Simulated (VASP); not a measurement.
Method: PBE GGA, VASP's PBE PAW potentials (set 64) (plane waves; VASP).

VASP ran on this input.

### INCAR
```
! general
SYSTEM = K2S
PREC   = Accurate
ENCUT  = 520
LREAL  = F
LASPH  = T

! electronic loop
EDIFF  = 1E-7
NELM   = 100
ALGO   = Normal

! smearing
ISMEAR = 0
SIGMA  = 0.05

! functional
GGA    = PE

! ions
ISIF   = 2

! output
LWAVE  = F
LCHARG = F
```

KPOINTS:
```
Automatic mesh
0
Gamma
5 5 5
0 0 0
```

File POSCAR:
```
K2S
7.5308240
  0.0000000000   0.4999999670   0.4999999670
  0.4999999670   0.0000000000   0.4999999670
  0.4999999670   0.4999999670   0.0000000000
K S
2 1
direct
  0.2500000000   0.2500000000   0.2500000000
  0.7500000000   0.7500000000   0.7500000000
  1.0000000000   1.0000000000   0.0000000000
```

POTCAR, in this order: K_sv S (PBE.64 set). Program: vasp_std.

Problem. Estimate the energy per atom (σ→0).

Solution. 
| Property | Result |
|---|---|
| energy per atom (σ→0) | -3.139 eV/atom |

File OSZICAR:
```
...
DAV:   9    -0.941162985828E+01    0.50881E-02   -0.62937E-02   424   0.851E-01    0.518E-01
DAV:  10    -0.941708266235E+01   -0.54528E-02   -0.76452E-03   336   0.406E-01    0.746E-02
DAV:  11    -0.941736940434E+01   -0.28674E-03   -0.21408E-03   440   0.162E-01    0.398E-02
DAV:  12    -0.941764884720E+01   -0.27944E-03   -0.94717E-04   344   0.115E-01    0.434E-02
DAV:  13    -0.941764364070E+01    0.52065E-05   -0.52854E-05   512   0.249E-02    0.158E-02
DAV:  14    -0.941764274747E+01    0.89323E-06   -0.15270E-05   384   0.125E-02    0.248E-03
DAV:  15    -0.941764280137E+01   -0.53895E-07   -0.62097E-07   328   0.387E-03
   1 F= -.94176428E+01 E0= -.94176428E+01  d E =-.853587E-17
```

The compound is K2S in the antifluorite structure. This cell is one point of a volume scan, at 1.03 of the reference volume.
